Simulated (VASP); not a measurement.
From VASP inputs to the unnamed code: MgSiSb₂ (II-IV-V2 ordering on zincblende lattice)

INCAR

```
SIGMA = 0.02
IBRION = -1
ENCUT = 520
PREC = Accurate
ISIF = 2
LWAVE = .FALSE.
ISMEAR = -1
METAGGA = R2SCAN
NSW = 0
NELM = 120
LASPH = .TRUE.
ALGO = Normal
LCHARG = .FALSE.
EDIFF = 1E-7
NBANDS = 16
LREAL = .FALSE.
```

KPOINTS

```
KPOINTS created by Atomic Simulation Environment
0
Gamma
8 8 8
0 0 0
```

KPOINTS_OPT

```
special points
9
Reciprocal
0.0000000000 0.0000000000 0.0000000000 1
0.5000000000 0.0000000000 0.0000000000 1
0.5000000000 0.1866652080 -0.1866652080 1
0.8133347920 0.5000000000 0.1866652080 1
0.5000000000 0.5000000000 0.5000000000 1
0.3433326040 0.0000000000 -0.3433326040 1
0.6566673960 0.3433326040 0.0000000000 1
0.5000000000 0.5000000000 0.0000000000 1
0.6566673960 0.6566673960 0.1866652080 1
```

POSCAR

```
Mg Si Sb
 1.0000000000000000
     2.2016958408635272    1.2711496863797553    7.3392537877327859
    -2.2016958408635272    1.2711496863797553    7.3392537877327859
    -0.0000000000000000   -2.5422993728089542    7.3392537877242212
 Mg  Si  Sb
   1   1   2
Cartesian
  2.2016958408635272  1.2711496863795144  7.4465574396653329
 -0.0000000000000001 -0.0000000000243668 10.8507571480551768
  0.0000000000000000 -0.0000000000187546  8.3515638265022840
 -0.0000000000000000 -0.0000000000431643 19.2214577590921323
```

VASP ran with the recommended PBE PAW datasets (16 valence electrons in the cell).

Problem. Translate these files to an unnamed-code input.

Solution. 

```yaml
crystal:
  lattice:
    - [2.2016958409, 1.2711496864, 7.3392537877]
    - [-2.2016958409, 1.2711496864, 7.3392537877]
    - [0.0, -2.5422993728, 7.3392537877]
  atoms:
    - { symbol: Mg, position: [1.0048735042, 0.0048735042, 0.0048735042] }
    - { symbol: Si, position: [0.4928183646, 0.4928183646, 0.4928183646] }
    - { symbol: Sb, position: [0.3793103072, 0.3793103072, 0.3793103072] }
    - { symbol: Sb, position: [0.872997824, 0.872997824, 0.872997824] }
kpoints:
  mp_grid: { grid: [8, 8, 8] }
  band_path:
    path:
      - [0.0, 0.0, 0.0]
      - [0.5, 0.0, 0.0]
      - [0.5, 0.186665208, -0.186665208]
      - [0.813334792, 0.5, 0.186665208]
      - [0.5, 0.5, 0.5]
      - [0.343332604, 0.0, -0.343332604]
      - [0.656667396, 0.343332604, 0.0]
      - [0.5, 0.5, 0.0]
      - [0.656667396, 0.656667396, 0.186665208]
    npoints: 1
hamiltonian:
  xc: r2scan
scf:
  occupations: { method: fermi_dirac, width: 0.02 }
  n_extra_bands: 5
output:
  forces: true
  stress: true
  eigenvalues: true
```

Other inputs would serve too.

|  | VASP | unnamed code |
| --- | --- | --- |
| gap between bands v and c | -0.34 eV (bands overlap: a metal) | -0.33 eV (bands overlap: a metal) |
| least direct gap | 0.00 eV | 0.00 eV |
| pressure | 0.1 GPa | -0.1 GPa |
| largest force | 0.07 eV/Å | 0.04 eV/Å |

Each program uses its own PAW datasets. VASP's cell holds 16 valence electrons and the unnamed code's 44. The unnamed code's stress includes a Pulay correction; VASP's doesn't.
